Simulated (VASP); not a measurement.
# CdP2C (P3m1) in VASP: notebook

One crystal, CdP2C, is run at these levels: HSE06, PBE; tasks: single point.

Program: VASP 6.6.1. These are calculated values, not measurements. Logs are shortened: lines on timing, memory, paths and dates and some standing lists are left out, and cuts for length are marked.

### Step 1. The crystal as given

The structure is trigonal, space group P3m1 (No. 156). The conventional cell has a = 2.878 Å, b = 2.878 Å, c = 8.924 Å, α = 90.00°, β = 90.00°, γ = 120.00°. Around Cd (site symmetry 3m) lie 6 Cd at 2.88 Å and 1 P at 2.96 Å. C (site symmetry 3m) has 4 P at 1.86 Å as nearest neighbours. P (site symmetry 3m) has 3 C at 1.86 Å as nearest neighbours. P (site symmetry 3m) is surrounded by 1 C at 1.86 Å.

The cell was built by a generator and needn't be a form met in nature.

### Step 2. Single point, HSE06

POSCAR

```
CdP2C
1.0
    2.8780504675      0.0000000000      0.0000000000
   -1.4390252338      2.4924648183      0.0000000000
    0.0000000000      0.0000000000      8.9238033731
Cd C P
1 1 2
Direct
    0.3333333333      0.6666666667      0.0895394088
    0.6666666667      0.3333333333      0.5155916076
    0.3333333333      0.6666666667      0.4212765494
    0.6666666667      0.3333333333      0.7235924341
```

INCAR.step1

```
SYSTEM = CdP2C
PREC = Accurate ; ENCUT = 520
EDIFF = 1E-5 ; ISMEAR = -1
SIGMA = 0.02 ; LREAL = .FALSE.
LASPH = .TRUE. ; NELM = 100
ALGO = Normal ; ISIF = 2
LWAVE = .TRUE. ; NBANDS = 21
GGA = PE
```

INCAR.step2

```
SYSTEM = CdP2C
PREC = Accurate ; ENCUT = 520
EDIFF = 1E-6 ; ISMEAR = -1
SIGMA = 0.02 ; LREAL = .FALSE.
LASPH = .TRUE. ; NELM = 100
ALGO = Normal ; ISIF = 2
LWAVE = .FALSE. ; LCHARG = .TRUE.
GGA = PE ; LHFCALC = .TRUE.
HFSCREEN = 0.2079 ; PRECFOCK = Normal
LELF = .TRUE. ; LVHAR = .TRUE.
NBANDS = 21 ; ISTART = 1
```

KPOINTS

```
Automatic mesh
0
G
  6 6 2
  0 0 0
```

Potentials or basis: VASP PAW PBE potentials, release 64 (Cd, C, P).

Started as:

```bash
cat potpaw_PBE.64/Cd/POTCAR potpaw_PBE.64/C/POTCAR potpaw_PBE.64/P/POTCAR > POTCAR
cp INCAR.step1 INCAR
mpirun -np 1 vasp_std > vasp.out
cp INCAR.step2 INCAR
mpirun -np 1 vasp_std > vasp.out
```

OUTCAR:

```text
SYSTEM = CdP2C
   PREC = Accurate
   ENCUT = 520
   EDIFF = 1E-6
   ISMEAR = -1
   LREAL = .FALSE.
   LASPH = .TRUE.
   NELM = 100
   ISIF = 2
   GGA = PE
   LHFCALC = .TRUE.
   HFSCREEN = 0.2079
   PRECFOCK = Normal
   ISTART = 1

 ion  position               nearest neighbor table
   1  0.333  0.667  0.090-   3 2.96
   2  0.667  0.333  0.516-   4 1.86   3 1.86   3 1.86   3 1.86
   3  0.333  0.667  0.421-   2 1.86   2 1.86   2 1.86   1 2.96
   4  0.667  0.333  0.724-   2 1.86

  LATTYP: Found a hexagonal cell.
 ALAT       =     2.8780504675
 C/A-ratio  =     3.1006417274

  Lattice vectors:

 A1 = (   2.8780504675,   0.0000000000,   0.0000000000)
 A2 = (  -1.4390252338,   2.4924648183,   0.0000000000)
 A3 = (   0.0000000000,   0.0000000000,   8.9238033731)

Analysis of symmetry for initial positions (statically):
=====================================================================
 Subroutine PRICEL returns:
 Original cell was already a primitive cell.

 Routine SETGRP: Setting up the symmetry group for a
 hexagonal supercell.

 Subroutine GETGRP returns: Found  6 space group operations
 (whereof  6 operations were pure point group operations)
 out of a pool of 24 trial point group operations.

The static configuration has the point symmetry C_3v.

Analysis of symmetry for dynamics (positions and initial velocities):
=====================================================================
 Subroutine PRICEL returns:
 Original cell was already a primitive cell.

 Routine SETGRP: Setting up the symmetry group for a
 hexagonal supercell.

 Subroutine GETGRP returns: Found  6 space group operations
 (whereof  6 operations were pure point group operations)
 out of a pool of 24 trial point group operations.

The dynamic configuration has the point symmetry C_3v.

 Subroutine INISYM returns: Found  6 space group operations
 (whereof  6 operations are pure point group operations),
 and found     1 'primitive' translations

----------------------------------------------------------------------------------------

                                     Primitive cell

  volume of cell :      64.0144

  direct lattice vectors                    reciprocal lattice vectors
     2.878050468  0.000000000  0.000000000     0.347457423  0.200604637  0.000000000
    -1.439025234  2.492464818  0.000000000     0.000000000  0.401209274  0.000000000
     0.000000000  0.000000000  8.923803373     0.000000000  0.000000000  0.112059842

  length of vectors
     2.878050468  2.878050468  8.923803373     0.401209274  0.401209274  0.112059842

  position of ions in fractional coordinates (direct lattice)
     0.333333333  0.666666667  0.089539409
     0.666666667  0.333333333  0.515591608
     0.333333333  0.666666667  0.421276549
     0.666666667  0.333333333  0.723592434

  ion indices of the primitive-cell ions
   primitive index   ion index
                 1           1
                 2           2
                 3           3
                 4           4

----------------------------------------------------------------------------------------

 KPOINTS: Automatic mesh

Automatic generation of k-mesh.
 Grid dimensions read from file:
 generate k-points for:    6    6    2

 Generating k-lattice:

  Cartesian coordinates                     Fractional coordinates (reciprocal lattice)
     0.057909571  0.033434106  0.000000000     0.166666667  0.000000000  0.000000000
     0.000000000  0.066868212  0.000000000     0.000000000  0.166666667  0.000000000
     0.000000000  0.000000000  0.056029921     0.000000000  0.000000000  0.500000000

  Length of vectors
     0.066868212  0.066868212  0.056029921

  Shift w.r.t. Gamma in fractional coordinates (k-lattice)
     0.000000000  0.000000000  0.000000000

 Subroutine IBZKPT returns following result:
 ===========================================

 Found     14 irreducible k-points:

 Following reciprocal coordinates:
            Coordinates               Weight
  0.000000  0.000000  0.000000      1.000000
  0.166667  0.000000  0.000000      6.000000
  0.333333  0.000000  0.000000      6.000000
  0.500000 -0.000000  0.000000      3.000000
  0.166667  0.166667  0.000000      6.000000
  0.333333  0.166667  0.000000     12.000000
  0.333333  0.333333  0.000000      2.000000
  0.000000  0.000000  0.500000      1.000000
  0.166667  0.000000  0.500000      6.000000
  0.333333  0.000000  0.500000      6.000000
  0.500000 -0.000000  0.500000      3.000000
  0.166667  0.166667  0.500000      6.000000
  0.333333  0.166667  0.500000     12.000000
  0.333333  0.333333  0.500000      2.000000
   k-points           NKPTS =     14   k-points in BZ     NKDIM =     72   number of bands    NBANDS=     21
   number of dos      NEDOS =    301   number of ions     NIONS =      4
   total plane-waves  NPLWV =  40320
   dimension x,y,z NGX =    24 NGY =   24 NGZ =   70
   dimension x,y,z NGXF=    48 NGYF=   48 NGZF=  140
   ions per type =               1   1   2
   NGX,Y,Z   is equivalent  to a cutoff of  13.86, 13.86, 13.04 a.u.
   NGXF,Y,Z  is equivalent  to a cutoff of  27.73, 27.73, 26.08 a.u.
 SYSTEM =  CdP2C
   PREC   = accura    normal or accurate (medium, high low for compatibility)
   ISTART =      1    job   : 0-new  1-cont  2-samecut
   ICHARG =      0    charge: 1-file 2-atom 10-const
   ISPIN  =      1    spin polarized calculation?
   LNONCOLLINEAR =      F non collinear calculations
   LSORBIT =      F    spin-orbit coupling
   LASPH  =      T    aspherical Exc in radial PAW
   ENCUT  =  520.0 eV  38.22 Ry    6.18 a.u.   5.35  5.35 16.59*2*pi/ulx,y,z
   NELM   =    100;   NELMIN=  2; NELMDL=  0     # of ELM steps
   EDIFF  = 0.1E-05   stopping-criterion for ELM
   LREAL  =      F    real-space projection
   EDIFFG = 0.1E-04   stopping-criterion for IOM
   NSW    =      0    number of steps for IOM
   IBRION =     -1    ionic relax: 0-MD 1-quasi-New 2-CG
   NFREE  =      0    steps in history (QN), initial steepest desc. (CG)
   ISIF   =      2    stress and relaxation
   ISYM   =      3    0-nonsym 1-usesym 2-fastsym
   POTIM  = 0.5000    time-step for ionic-motion
   TEBEG  =    0.0;   TEEND  =   0.0 temperature during run
   PSTRESS=    0.0 pullay stress
   NELECT =      26.0000    total number of electrons
   NUPDOWN=      -1.0000    fix difference up-down
   EMIN   =  10.00;   EMAX   =-10.00  energy-range for DOS
   EFERMI =   0.00;   METHOD = LEGACY
   ISMEAR =    -1;   SIGMA  =   0.02  broadening in eV -4-tet -1-fermi 0-gaus
   EFERMI_NEDOS =   21; number of points for ismear=-14 and -15
   IALGO  =     38    algorithm
   IMIX   =      1    mixing-type and parameters
     AMIX     =   0.40;   BMIX     =  1.00
     AMIX_MAG =   1.60;   BMIX_MAG =  1.00
  volume/ion in A,a.u.               =      16.00       108.00
  Fermi-wavevector in a.u.,A,eV,Ry     =   1.212384  2.291073 19.998857  1.469875
  Thomas-Fermi vector in A             =   2.347870
   LORBIT       =      0    0 simple, 1 ext, 2 COOP (PROOUT), +10 PAW based schemes
   GGA     = PE    functional components
   LHFCALC =     T    Hartree Fock is set to
   PRECFOCK=normal    Normal, Fast or Accurate (Low or Medium for compatibility)
   ENCUT4O =  -1.0   cutoff for four orbital integrals eV
   NKREDX  =     1    reduce k-point grid by
   NKREDY  =     1    reduce k-point grid by
   NKREDZ  =     1    reduce k-point grid by
   AEXX    =    0.2500 exact exchange contribution
   HFSCREEN=    0.2079 screening length (either q_TF or 0.3 A-1)
   HFSCREENC=   0.2079 screening length for correlation (either q_TF or 0.3 A-1)
   ENCUTFOCK=  -1.0 apply spherical cutoff to Coloumb kernel
   IVDW    =     0    specifies the selected vdW correction
   LEPSILON=     F    determine dielectric tensor
   LRPA    =     F    only Hartree local field effects (RPA)
 non-spin polarized calculation
  energy-cutoff  :      520.00
  volume of cell :       64.01
 maximum number of plane-waves:      1749
 NGX is ok and might be reduce to    24
  NGX = 18; NGY = 18; NGZ = 54

 number of electron      26.0000002 magnetization

 Free energy of the ion-electron system (eV)
  ---------------------------------------------------
  ext. energy  EPLUGINS =         0.00000000
  ---------------------------------------------------
  free energy    TOTEN  =       -22.84820641 eV

  energy without entropy =      -22.84193383  energy(sigma->0) =      -22.84507012

 E-fermi :   5.4686     XC(G=0):  -8.8016

 val. band max:        5.4219523855   @ k =   0.3333   0.1667   0.5000
 cond. band min:       5.4887291406   @ k =   0.3333   0.1667   0.0000
 fundamental gap:      0.0667767551
 Fermi energy:         5.4686471155

 k-point     1 :       0.0000    0.0000    0.0000
  band No.  band energies     occupation
      1     -15.0450      2.00000
      2      -9.4355      2.00000
      3      -5.3596      2.00000
      4      -4.6539      2.00000
      5      -4.6539      2.00000
      6      -4.4097      2.00000
[... 13 lines left out ...]
     20      17.5788      0.00000
     21      17.8709      0.00000

 k-point     2 :       0.1667    0.0000    0.0000
  band No.  band energies     occupation
      1     -14.4428      2.00000
      2      -8.8371      2.00000
      3      -5.1272      2.00000
      4      -4.7336      2.00000
      5      -4.3471      2.00000
      6      -4.1677      2.00000
[... 13 lines left out ...]
     20      15.4383      0.00000
     21      16.3327      0.00000

 k-point     3 :       0.3333    0.0000    0.0000
  band No.  band energies     occupation
      1     -12.7097      2.00000
      2      -7.2732      2.00000
      3      -5.3439      2.00000
      4      -4.9281      2.00000
      5      -4.6306      2.00000
      6      -4.2438      2.00000
[... 13 lines left out ...]
     20      13.0582      0.00000
     21      14.7672      0.00000
[... 217 lines left out ...]
 k-point    13 :       0.3333    0.1667    0.5000
  band No.  band energies     occupation
      1     -11.1772      2.00000
      2      -7.0769      2.00000
      3      -5.3667      2.00000
      4      -5.1225      2.00000
      5      -4.7683      2.00000
      6      -4.2163      2.00000
[... 13 lines left out ...]
     20      13.9396      0.00000
     21      14.5703      0.00000

 k-point    14 :       0.3333    0.3333    0.5000
  band No.  band energies     occupation
      1      -9.8458      2.00000
      2      -7.6135      2.00000
      3      -4.6176      2.00000
      4      -4.6097      2.00000
      5      -4.5648      2.00000
      6      -4.4167      2.00000
[... 13 lines left out ...]
     20      14.3468      0.00000
     21      14.7359      0.00000

------------------------ aborting loop because EDIFF is reached ----------------------------------------

  FORCE on cell =-STRESS in cart. coord.  units (eV):
  Direction    XX          YY          ZZ          XY          YZ          ZX
  --------------------------------------------------------------------------------------
  -------------------------------------------------------------------------------------
  Total       -0.0302617     -0.0302617     -0.6235848      0.0000000      0.0000000      0.0000000
  in kB       -0.7574019     -0.7574019    -15.6073309      0.0000000      0.0000000      0.0000000
  external PRESSURE =      -5.7073783 kB  Pullay stress =       0.0000000 kB

 VOLUME and BASIS-vectors are now :
 -----------------------------------------------------------------------------
  energy-cutoff  :      520.00
  volume of cell :       64.01
      direct lattice vectors                 reciprocal lattice vectors
     2.878050468  0.000000000  0.000000000     0.347457423  0.200604637  0.000000000
    -1.439025234  2.492464818  0.000000000     0.000000000  0.401209274  0.000000000
     0.000000000  0.000000000  8.923803373     0.000000000  0.000000000  0.112059842

 POSITION                                       TOTAL-FORCE (eV/Angst)
 -----------------------------------------------------------------------------------
     -0.00000      1.66164      0.79903        -0.000000      0.000000      0.058791
      1.43903      0.83082      4.60104         0.000000      0.000000      0.007755
     -0.00000      1.66164      3.75939         0.000000      0.000000      0.279799
      1.43903      0.83082      6.45720         0.000000      0.000000     -0.346346
 -----------------------------------------------------------------------------------
    total drift:                                0.000000     -0.000001     -0.000046

  FREE ENERGIE OF THE ION-ELECTRON SYSTEM (eV)
  ---------------------------------------------------
  free  energy   TOTEN  =       -22.8482064094 eV

  energy  without entropy=      -22.8419338310  energy(sigma->0) =      -22.84507012
```

Run time: 18 min. Hardware: 1 thread of Intel Xeon 6975P-C (Granite Rapids), shared host; peak memory 0.32 GiB.

Results:

```yaml
Free_energy: -22.8482 eV
Pressure: -0.6 GPa
Largest_force: 0.346 eV/Å
Band_gap_on_the_k_mesh: none (metal or under the smearing width)
```

Forces on the atoms (eV/Å):
```
Cd   0.000  0.000  0.059
C    0.000  0.000  0.008
P    0.000  0.000  0.280
P    0.000  0.000 -0.346
```

Caveat: the k mesh is coarse (spacing up to 0.42 Å⁻¹), so the values aren't converged, least of all with exact exchange; the PAW data sets were made with another functional, which shifts forces and pressure a little.

(Continued in part 2 of 2.)
